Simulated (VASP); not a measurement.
Set up this calculation in VASP 6.6.1, as the native input.

| Property | Result |
| --- | --- |
| Task | electric field gradients |
| Functional | PBE |
| Potentials or basis | VASP PAW PBE potentials, release 64 (Mn_pv, Ca_sv, S) |
| Cutoff | 520 eV |
| k mesh | 4 × 4 × 4 |
| Occupations | fermi-dirac, width 0.02 eV |
| Spin | collinear spin, ferromagnetic start |
| Starting moments | [4.0, 4.0, 4.0, 4.0, 4.0, 0.0, 0.0, 0.0, 0.0, 0.0, 0.0, 0.0] μB |
| Dipole correction | no |
| Further INCAR settings | ALGO = Normal; EDIFF = 1e-08; NBANDS = 72 |

The structure of CaMn5S6 lies in POSCAR:

```
CaMn5S6
1.0
    2.6343125000     -2.6343125000     -5.2686250000
    2.6343125000      5.2686250000      2.6343125000
    2.6343125000     -2.6343125000      5.2686250000
Mn Ca S
5 1 6
Direct
    0.6687191266      0.3374382532      0.0000000000
    0.4999759333     -0.0000481334      0.5000000000
   -0.0020524599     -0.0041049199      0.0000000000
    0.3333333333      0.6666666667      0.0000000000
    0.1666907334      0.3333814668      0.5000000000
    0.8333333333      0.6666666667      0.5000000000
    0.7470476678      0.0169890498      0.2422646518
    0.5684627964      0.6666666667      0.7617121278
    0.9196189989      0.3163442835      0.7577353482
    0.0982038703      0.6666666667      0.2382878722
    0.3967252846      0.3163442835      0.2422646518
    0.2699413820      0.0169890498      0.7577353482
```

One way to write it, as run:

INCAR

```
SYSTEM = CaMn5S6
PREC = Accurate
ENCUT = 520
EDIFF = 1E-8
ISMEAR = -1
SIGMA = 0.02
LREAL = .FALSE.
LASPH = .TRUE.
NELM = 150
ALGO = Normal
ISIF = 2
LWAVE = .FALSE.
LCHARG = .FALSE.
ISPIN = 2
MAGMOM = 4 4 4 4 4 0 0 0 0 0 0 0
LORBIT = 11
LMAXMIX = 4
GGA = PE
LEFG = .TRUE.
NBANDS = 72
KPAR = 4
```

KPOINTS

```
regular mesh
0
G
  4 4 4
  0 0 0
```

Potentials or basis: VASP PAW PBE potentials, release 64 (Mn_pv, Ca_sv, S).

The run is started by

```bash
$ cat potpaw_PBE.64/Mn_pv/POTCAR potpaw_PBE.64/Ca_sv/POTCAR potpaw_PBE.64/S/POTCAR > POTCAR
$ mpirun -np 4 vasp_std > vasp.out
```

It gave:

```json
{"Pressure": "-0.5 GPa", "Largest force": "0.143 eV/Å", "Net moment": "24.05 μB per cell", "Site moments": "Mn +4.29, +4.28; Ca +0.03; S +0.11, +0.10 μB", "Valence electrons inside the program's atomic spheres": "Mn 11.31, 11.29, 11.32; Ca 8.19; S 3.75"}
```

Caveat: without QUAD_EFG the Cq values of the log hold for a quadrupole moment of 1 mb, not for the nuclei; only a ferromagnetic start was run, and an antiferromagnetic order may lie lower in energy.

Run time: 5.6 min on 4 MPI ranks on Intel(R) Xeon(R) Platinum 8175M CPU @ 2.50GHz (Skylake/Cascade Lake) (shared host), peak memory 0.76 GiB a rank.
